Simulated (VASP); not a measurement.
Output of a VASP run:

### OUTCAR
```
 ion  position               nearest neighbor table
   1  0.000  0.000  0.000-   2 2.38   2 2.38   2 2.38   2 2.38
   2  0.250  0.250  0.250-   1 2.38   1 2.38   1 2.38   1 2.38
  LATTYP: Found a face centered cubic cell.
 ALAT       =     5.4966927986
 Subroutine PRICEL returns:
 Original cell was already a primitive cell.
 Subroutine GETGRP returns: Found 24 space group operations
The static configuration has the point symmetry T_d .
The dynamic configuration has the point symmetry T_d .
The overall configuration has the point symmetry T_d .
 Subroutine INISYM returns: Found 24 space group operations
 Subroutine IBZKPT returns following result:
 Found     47 irreducible k-points:

 Following reciprocal coordinates:
            Coordinates               Weight
  0.000000  0.000000  0.000000      1.000000
  0.100000  0.000000  0.000000      8.000000
  0.200000  0.000000  0.000000      8.000000
  0.300000  0.000000  0.000000      8.000000
  0.400000  0.000000  0.000000      8.000000
  0.500000  0.000000  0.000000      4.000000
  0.100000  0.100000  0.000000      6.000000
  0.200000  0.100000  0.000000     24.000000
  0.300000  0.100000  0.000000     24.000000
  0.400000  0.100000  0.000000     24.000000
  0.500000  0.100000  0.000000     24.000000
 -0.400000  0.100000  0.000000     24.000000
 -0.300000  0.100000  0.000000     24.000000
 -0.200000  0.100000  0.000000     24.000000
 -0.100000  0.100000  0.000000     12.000000
  0.200000  0.200000  0.000000      6.000000
  0.300000  0.200000  0.000000     24.000000
  0.400000  0.200000  0.000000     24.000000
  0.500000  0.200000  0.000000     24.000000
 -0.400000  0.200000  0.000000     24.000000
 -0.300000  0.200000  0.000000     24.000000
 -0.200000  0.200000  0.000000     12.000000
  0.300000  0.300000  0.000000      6.000000
  0.400000  0.300000  0.000000     24.000000
  0.500000  0.300000  0.000000     24.000000
 -0.400000  0.300000  0.000000     24.000000
 -0.300000  0.300000  0.000000     12.000000
  0.400000  0.400000  0.000000      6.000000
  0.500000  0.400000  0.000000     24.000000
 -0.400000  0.400000  0.000000     12.000000
  0.500000  0.500000  0.000000      3.000000
  0.300000  0.200000  0.100000     24.000000
  0.400000  0.200000  0.100000     48.000000
  0.500000  0.200000  0.100000     48.000000
 -0.400000  0.200000  0.100000     24.000000
  0.400000  0.300000  0.100000     24.000000
  0.500000  0.300000  0.100000     48.000000
 -0.400000  0.300000  0.100000     48.000000
 -0.300000  0.300000  0.100000     48.000000
 -0.200000  0.300000  0.100000     24.000000
   k-points           NKPTS =     47   k-points in BZ     NKDIM =     47   number of bands    NBANDS=     15
   number of dos      NEDOS =    301   number of ions     NIONS =      2
   total plane-waves  NPLWV =  21952
   dimension x,y,z NGX =    28 NGY =   28 NGZ =   28
   dimension x,y,z NGXF=    56 NGYF=   56 NGZF=   56
   ions per type =               1   1
   PREC   = accura    normal or accurate (medium, high low for compatibility)
   ISTART =      0    job   : 0-new  1-cont  2-samecut
   ICHARG =      2    charge: 1-file 2-atom 10-const
   ISPIN  =      2    spin polarized calculation?
   LNONCOLLINEAR =      F non collinear calculations
   LSORBIT =      F    spin-orbit coupling
   INIWAV =      1    electr: 0-lowe 1-rand  2-diag
   ENCUT  =  400.0 eV  29.40 Ry    5.42 a.u.   6.34  6.34  6.34*2*pi/ulx,y,z
   NELM   =    100;   NELMIN=  2; NELMDL= -5     # of ELM steps
   EDIFF  = 0.1E-05   stopping-criterion for ELM
   LREAL  =      F    real-space projection
   NLSPLINE    = F    spline interpolate recip. space projectors
   LMAXMIX     =    4 max onsite mixed and CHGCAR
   VOSKOWN=      0    Vosko Wilk Nusair interpolation
   EDIFFG = -.1E-01   stopping-criterion for IOM
   NSW    =     60    number of steps for IOM
   NBLOCK =      1;   KBLOCK =     60    inner block; outer block
...
```

### OSZICAR
```
...
DAV:   2    -0.122773834191E+02   -0.10903E+03   -0.10434E+03  3044   0.269E+02
DAV:   3    -0.159636626411E+02   -0.36863E+01   -0.36698E+01  3415   0.570E+01
DAV:   4    -0.160005662779E+02   -0.36904E-01   -0.36901E-01  3310   0.580E+00
DAV:   5    -0.160012194268E+02   -0.65315E-03   -0.65314E-03  3562   0.777E-01    0.128E+01
DAV:   6    -0.170858343123E+02   -0.10846E+01   -0.19409E+01  2820   0.611E+01    0.201E+01
DAV:   7    -0.141368739718E+02    0.29490E+01   -0.10936E+01  2820   0.458E+01    0.498E+00
DAV:   8    -0.141583044464E+02   -0.21430E-01   -0.41962E-01  2904   0.570E+00    0.229E+00
DAV:   9    -0.141586417113E+02   -0.33726E-03   -0.13107E-01  3118   0.389E+00    0.886E-01
DAV:  10    -0.141600463079E+02   -0.14046E-02   -0.19411E-02  3142   0.939E-01    0.606E-01
DAV:  11    -0.141600591500E+02   -0.12842E-04   -0.15191E-03  3289   0.462E-01    0.323E-01
DAV:  12    -0.141602208668E+02   -0.16172E-03   -0.15131E-03  3002   0.437E-01    0.534E-02
DAV:  13    -0.141602442505E+02   -0.23384E-04   -0.16658E-04  3317   0.869E-02    0.190E-02
DAV:  14    -0.141602451769E+02   -0.92647E-06   -0.52474E-06  3408   0.162E-02
   1 F= -.14160245E+02 E0= -.14159805E+02  d E =-.141602E+02  mag=     3.2775
       N       E                     dE             d eps       ncg     rms          rms(c)
DAV:   1    -0.141679878360E+02   -0.77436E-02   -0.75087E-02  2820   0.416E+00    0.840E-01
DAV:   2    -0.141708282510E+02   -0.28404E-02   -0.69756E-02  2820   0.418E+00    0.111E+00
DAV:   3    -0.141606315588E+02    0.10197E-01   -0.20399E-02  2820   0.232E+00    0.124E-01
DAV:   4    -0.141605072397E+02    0.12432E-03   -0.75789E-04  2953   0.161E-01    0.935E-02
DAV:   5    -0.141604744320E+02    0.32808E-04   -0.15405E-04  3282   0.116E-01    0.248E-02
DAV:   6    -0.141604746815E+02   -0.24959E-06   -0.69603E-06  3022   0.193E-02
   2 F= -.14160475E+02 E0= -.14159950E+02  d E =-.229505E-03  mag=     3.2457
       N       E                     dE             d eps       ncg     rms          rms(c)
DAV:   1    -0.141907206057E+02   -0.30246E-01   -0.30161E-01  2820   0.833E+00    0.167E+00
DAV:   2    -0.142016807395E+02   -0.10960E-01   -0.27707E-01  2820   0.831E+00    0.220E+00
DAV:   3    -0.141611200331E+02    0.40561E-01   -0.82395E-02  2820   0.467E+00    0.257E-01
DAV:   4    -0.141606428113E+02    0.47722E-03   -0.31626E-03  2869   0.325E-01    0.185E-01
DAV:   5    -0.141605177999E+02    0.12501E-03   -0.54278E-04  3282   0.224E-01    0.480E-02
DAV:   6    -0.141605201317E+02   -0.23319E-05   -0.27368E-05  3016   0.408E-02    0.265E-02
DAV:   7    -0.141605192176E+02    0.91413E-06   -0.97565E-06  3317   0.255E-02
   3 F= -.14160519E+02 E0= -.14159975E+02  d E =-.274041E-03  mag=     3.1815
       N       E                     dE             d eps       ncg     rms          rms(c)
DAV:   1    -0.141704141476E+02   -0.98940E-02   -0.95076E-02  2820   0.470E+00    0.968E-01
DAV:   2    -0.141754104303E+02   -0.49963E-02   -0.98005E-02  2820   0.496E+00    0.129E+00
DAV:   3    -0.141607612420E+02    0.14649E-01   -0.28350E-02  2820   0.269E+00    0.142E-01
DAV:   4    -0.141606092554E+02    0.15199E-03   -0.94691E-04  2869   0.214E-01    0.104E-01
DAV:   5    -0.141605664384E+02    0.42817E-04   -0.28174E-04  3240   0.133E-01    0.335E-02
DAV:   6    -0.141605656347E+02    0.80364E-06   -0.17400E-05  3018   0.376E-02    0.139E-02
DAV:   7    -0.141605663892E+02   -0.75443E-06   -0.41962E-06  3366   0.157E-02
   4 F= -.14160566E+02 E0= -.14160011E+02  d E =-.321212E-03  mag=     3.2161
```

### OUTCAR
```
------------------------ aborting loop because EDIFF is reached ----------------------------------------
  FORCE on cell =-STRESS in cart. coord.  units (eV):
  Direction    XX          YY          ZZ          XY          YZ          ZX
  --------------------------------------------------------------------------------------
  Total       -0.0092211     -0.0092211     -0.0092211      0.0000000      0.0000000      0.0000000
  in kB       -0.3586502     -0.3586502     -0.3586502      0.0000000      0.0000000      0.0000000
  external PRESSURE =      -0.3586502 kB  Pullay stress =       0.0000000 kB
  volume of cell :       41.19
      direct lattice vectors                 reciprocal lattice vectors
     0.000000000  2.741133084  2.741133084    -0.182406321  0.182406321  0.182406321
     2.741133084  0.000000000  2.741133084     0.182406321 -0.182406321  0.182406321
     2.741133084  2.741133084 -0.000000000     0.182406321  0.182406321 -0.182406321
 POSITION                                       TOTAL-FORCE (eV/Angst)
 -----------------------------------------------------------------------------------
      0.00000      0.00000      0.00000         0.000000      0.000000      0.000000
      1.37057      1.37057      1.37057        -0.000000     -0.000000     -0.000000
 -----------------------------------------------------------------------------------
    total drift:                               -0.000000     -0.000000     -0.000000
  FREE ENERGIE OF THE ION-ELECTRON SYSTEM (eV)
  ---------------------------------------------------
  free  energy   TOTEN  =       -14.1605663892 eV

  energy  without entropy=      -14.1589015365  energy(sigma->0) =      -14.16001144

 total charge

# of ion       s       p       d       tot
------------------------------------------
    1        0.342   6.250   5.048  11.640
    2        1.230   1.593   0.048   2.871
--------------------------------------------------
tot          1.572   7.843   5.096  14.510

 magnetization (x)

# of ion       s       p       d       tot
------------------------------------------
    1        0.050   0.030   3.142   3.222
    2       -0.006  -0.170   0.019  -0.157
--------------------------------------------------
tot          0.044  -0.140   3.161   3.065

 reached required accuracy - stopping structural energy minimisation
```
(Selected blocks of OUTCAR.)

**POSCAR**
```
MnAs
1
    0.0000000000     2.7483463993     2.7483463993
    2.7483463993     0.0000000000     2.7483463993
    2.7483463993     2.7483463993    -0.0000000000
Mn As
1 1
Direct
  0.0000000000   0.0000000000   0.0000000000
  0.2500000000   0.2500000000   0.2500000000
```

Task: Reconstruct the remaining input files.

Result: This is not unique; one that fits is the input of the run itself, PBEsol GGA, plane waves, VASP's PBE PAW potentials (set 64).

**INCAR**
```
SYSTEM = MnAs
PREC = Accurate
ENCUT = 400
EDIFF = 1E-6
NELM = 100
ALGO = Normal
LREAL = .FALSE.
LASPH = .TRUE.
ISMEAR = 1
SIGMA = 0.1
GGA = PS
LMAXMIX = 4
ISPIN = 2
MAGMOM = 3.3 -0.2
LORBIT = 10
LWAVE = .FALSE.
LCHARG = .FALSE.
IBRION = 2
ISIF = 3
NSW = 60
EDIFFG = -0.01
```

**KPOINTS**
```
Automatic mesh
0
Gamma
10 10 10
0 0 0
```

POTCAR, in this order: Mn_pv As (PBE.64 set). Program: vasp_std.

The structure was generated: MnAs was put into the zinc blende type (F-43m), which need not be its known phase. This run relaxes it. Symmetry was kept, so distortions that lower it aren't found. The start is the result of an earlier pass.
